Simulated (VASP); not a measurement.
Write the native input for VASP 6.6.1 that does the following.

```yaml
Task: single point
Functional: r2SCAN
Dispersion: rVV10
Potentials_or_basis: VASP PAW PBE potentials, release 64 (F, S)
Cutoff: 400 eV
k_mesh: 1 × 1 × 1
Occupations: gaussian, width 0.01 eV
Spin: no spin polarisation
Further_INCAR_settings: ALGO = Normal; EDIFF = 1e-07; ISYM = 0
```

The structure of F6S lies in POSCAR:

```
SF6                                     
1.0
   13.2304057761      0.0000000000      0.0000000000
    0.0000000000     13.7304057761      0.0000000000
    0.0000000000      0.0000000000     14.2304057761
  F               S             
     6     1
Selective dynamics
Direct
     0.5986917385000012    0.5417875059999986    0.4478841147000026   F   F   F
     0.5397726956037913    0.5493555079016006    0.5962772215999959   T   T   T
     0.4009724458077618    0.4653644294094399    0.5523045440749510   T   T   T
     0.5562143322114017    0.4038482882552166    0.5240383107249550   T   T   T
     0.4437572407185412    0.6034252657934382    0.4759759713407818   T   T   T
     0.4601971368487980    0.4579149439697962    0.4037378476651529   T   T   T
     0.4998868293022410    0.5035974627247464    0.5000602748419025   T   T   T
```

One way to write it, as run:

INCAR

```
  PREC = Accurate
  ENCUT = 400
  EDIFF = 1E-7
  ISMEAR = 0
  SIGMA = 0.01
  LREAL = False
  LASPH = True
  NELM = 100
  ALGO = Normal
  ISIF = 2
  LWAVE = False
  LCHARG = False
  METAGGA = R2SCAN
  LMIXTAU = True
  LUSE_VDW = True
  IVDW_NL = 2
  BPARAM = 11.95
  CPARAM = 0.0093
  ISYM = 0
```

KPOINTS

```
Automatic mesh
0
Gamma
  1 1 1
```

Potentials or basis: VASP PAW PBE potentials, release 64 (F, S).

Launch:

```sh
$ cat potpaw_PBE.64/F/POTCAR potpaw_PBE.64/S/POTCAR > POTCAR
$ mpirun -np 1 vasp_gam > vasp.out
```

Results of the run:

```
Largest force                   : 0.712 eV/Å
Gap between the frontier levels : 7.40 eV
```

Caveat: the PAW data sets were made with another functional, which shifts forces and pressure a little.

It took 25 min on 1 thread of Intel(R) Xeon(R) 6975P-C (Granite Rapids), with other jobs on the host, peak memory 4.2 GiB.
